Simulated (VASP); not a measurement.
Consider the following.

```yaml
crystal:
  lattice:
    - [-1.60736, 1.60736, 3.90103]
    - [1.60736, -1.60736, 3.90103]
    - [1.60736, 1.60736, -3.90103]
  atoms:
    - { symbol: Si, position: [0.32361, 0.33499, 0.98040] }
    - { symbol: Si, position: [0.67218, 0.64867, 0.99978] }
    - { symbol: W, position: [0.00422, 0.01634, 0.01982] }
```

The numbers are results of PBE GGA, VASP's PBE PAW potentials (set 64) (plane waves; VASP), not measurements. Settings: 300 eV cut-off, 11×11×14 Γ-centred mesh, Fermi-Dirac smearing of 0.10 eV, potentials Si W_sv.

At this cut-off the stress carries a Pulay error, which pulls relaxed volumes low.

Question: Which forces act on the atoms, in eV/Å?

Answer: 
```json
[
 {"atom": "Si1", "Fx": "0.316", "Fy": "0.605", "Fz": "-0.857"},
 {"atom": "Si2", "Fx": "0.608", "Fy": "-0.390", "Fz": "0.926"},
 {"atom": "W3", "Fx": "-0.924", "Fy": "-0.214", "Fz": "-0.069"}
]
```

Question: Give the stress tensor in GPa (positive for a compressed cell).

Answer: 
```
 4.65   0.12   0.28
 0.12   4.82  -0.99
 0.28  -0.99   7.02
```
The pressure is its mean diagonal, 5.49 GPa.

The structure comes from a computed database's Si2W entry; how it stands against other phases isn't given here. The cell was not relaxed at this level, atoms are displaced from their ideal sites.
